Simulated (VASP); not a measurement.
Here is a VASP 6.6.1 calculation.

INCAR

```
PREC = Accurate
ENCUT = 600
EDIFF = 1E-7
ISMEAR = -1
SIGMA = 0.05
LREAL = False
LASPH = True
NELM = 60
ALGO = Fast
ISIF = 2
LWAVE = False
LCHARG = False
LMAXMIX = 4
GGA = PE
NBANDS = 15
```

The input KPOINTS:

```
regular mesh
0
Gamma
  7 7 7
```

The input POSCAR:

```
CsRe
1.0
    0.0000000000      3.4223023900      3.4223023900
    3.4223023900      0.0000000000      3.4223023900
    3.4223023900      3.4223023900      0.0000000000
Cs Re
1 1
Direct
    0.2500000000      0.2500000000      0.2500000000
    0.5000000000      0.5000000000      0.5000000000
```

The input KPOINTS_OPT:

```
path GXWKGLUWLK,UX
20
line-mode
reciprocal
 0.0000000000  0.0000000000  0.0000000000  G
 0.5000000000  0.0000000000  0.5000000000  X

 0.5000000000  0.0000000000  0.5000000000  X
 0.5000000000  0.2500000000  0.7500000000  W

 0.5000000000  0.2500000000  0.7500000000  W
 0.3750000000  0.3750000000  0.7500000000  K

 0.3750000000  0.3750000000  0.7500000000  K
 0.0000000000  0.0000000000  0.0000000000  G

 0.0000000000  0.0000000000  0.0000000000  G
 0.5000000000  0.5000000000  0.5000000000  L

 0.5000000000  0.5000000000  0.5000000000  L
 0.6250000000  0.2500000000  0.6250000000  U

 0.6250000000  0.2500000000  0.6250000000  U
 0.5000000000  0.2500000000  0.7500000000  W

 0.5000000000  0.2500000000  0.7500000000  W
 0.5000000000  0.5000000000  0.5000000000  L

 0.5000000000  0.5000000000  0.5000000000  L
 0.3750000000  0.3750000000  0.7500000000  K

 0.6250000000  0.2500000000  0.6250000000  U
 0.5000000000  0.0000000000  0.5000000000  X
```

Potentials or basis: VASP PAW PBE potentials, release 54 (Cs_sv, Re).

Run with:

```bash
$ cat potpaw_PBE.54/Cs_sv/POTCAR potpaw_PBE.54/Re/POTCAR > POTCAR
$ mpirun -np 1 vasp_std > vasp.out
```

Task: Estimate the band gap along the path.

Result: None (metal or under the smearing width).

Task: Predict the pressure.

Result: -0.8 GPa.

Levels at the corners of the path, in eV from the Fermi level:
```
point  band 6  band 7  band 8  band 9  band 10  band 11
    Γ   -0.62   -0.62    0.48    0.48     0.48     3.40
    X   -0.99   -0.18   -0.18   -0.13     0.89     1.99
    X   -0.99   -0.18   -0.18   -0.13     0.89     1.99
    W   -0.92   -0.41   -0.07    0.29     0.55     3.01
    W   -0.92   -0.41   -0.07    0.29     0.55     3.01
    K   -0.77   -0.48   -0.04    0.13     0.58     2.52
    K   -0.77   -0.48   -0.04    0.13     0.58     2.52
    Γ   -0.62   -0.62    0.48    0.48     0.48     3.40
    Γ   -0.62   -0.62    0.48    0.48     0.48     3.40
    L   -0.50   -0.50   -0.50    0.04     0.04     2.80
    L   -0.50   -0.50   -0.50    0.04     0.04     2.80
    U   -0.77   -0.48   -0.04    0.13     0.58     2.52
    U   -0.77   -0.48   -0.04    0.13     0.58     2.52
    W   -0.92   -0.41   -0.07    0.29     0.55     3.01
    W   -0.92   -0.41   -0.07    0.29     0.55     3.01
    L   -0.50   -0.50   -0.50    0.04     0.04     2.80
    L   -0.50   -0.50   -0.50    0.04     0.04     2.80
    K   -0.77   -0.48   -0.04    0.13     0.58     2.52
    U   -0.77   -0.48   -0.04    0.13     0.58     2.52
    X   -0.99   -0.18   -0.18   -0.13     0.89     1.99
```

Caveat: spin-orbit coupling is left out, which moves the levels of the heavy elements.

The PBE band structure behind this (2 atoms in its input) took 4.1 min of wall time on one MPI rank of Intel Xeon Platinum 8488C (Sapphire Rapids). The host was shared with other jobs.
